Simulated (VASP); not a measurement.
Here is the system:

```
KNbO3
1.0
    2.82869     1.63315     2.31591
   -2.82869     1.63315     2.31591
    0.00000    -3.26629     2.31591
K Nb O
1 1 3
Direct
  0.98575   0.98575   0.98575
  0.49605   0.49605   0.49605
  0.96959   0.47104   0.47104
  0.47104   0.96959   0.47104
  0.47104   0.47104   0.96959
```

The numbers are results of PBEsol GGA, VASP's PBE PAW potentials (set 64) (plane waves; VASP), not measurements. Settings: 520 eV cut-off, Gaussian smearing of 0.050 eV, potentials K_sv Nb_sv O.

Question: Give the energies of bands 12 to 23 at the high-symmetry points, in eV from the valence-band maximum.

Answer: 
```json
[
 {"band": "12", "Γ": "-2.20", "T": "-5.15", "H2": "-5.15", "L": "-5.02", "S0": "-5.17", "F": "-5.17"},
 {"band": "13", "Γ": "-2.18", "T": "-5.15", "H2": "-5.15", "L": "-2.72", "S0": "-4.80", "F": "-4.80"},
 {"band": "14", "Γ": "-2.18", "T": "-4.45", "H2": "-4.45", "L": "-2.69", "S0": "-4.46", "F": "-4.46"},
 {"band": "15", "Γ": "-1.35", "T": "-3.87", "H2": "-3.87", "L": "-2.05", "S0": "-2.94", "F": "-2.94"},
 {"band": "16", "Γ": "-1.35", "T": "-3.87", "H2": "-3.87", "L": "-2.04", "S0": "-2.87", "F": "-2.87"},
 {"band": "17", "Γ": "-1.16", "T": "-3.77", "H2": "-3.77", "L": "-1.98", "S0": "-1.43", "F": "-1.43"},
 {"band": "18", "Γ": "-1.06", "T": "-0.02", "H2": "-0.02", "L": "-1.55", "S0": "-1.39", "F": "-1.39"},
 {"band": "19", "Γ": "-0.90", "T": "-0.02", "H2": "-0.02", "L": "-1.23", "S0": "-1.35", "F": "-1.35"},
 {"band": "20", "Γ": "-0.90", "T": "0.00", "H2": "0.00", "L": "-0.94", "S0": "-0.05", "F": "-0.05"},
 {"band": "21", "Γ": "2.14", "T": "5.31", "H2": "5.31", "L": "2.32", "S0": "4.44", "F": "4.44"},
 {"band": "22", "Γ": "2.14", "T": "5.54", "H2": "5.54", "L": "4.34", "S0": "4.45", "F": "4.45"},
 {"band": "23", "Γ": "2.37", "T": "5.54", "H2": "5.54", "L": "4.49", "S0": "5.38", "F": "5.38"}
]
```

The gap is indirect, 2.14 eV, from the valence maximum at T to the conduction minimum at Γ.

The structure comes from a computed database's KNbO3 entry (R3m); how it stands against other phases isn't given here. It was relaxed first.
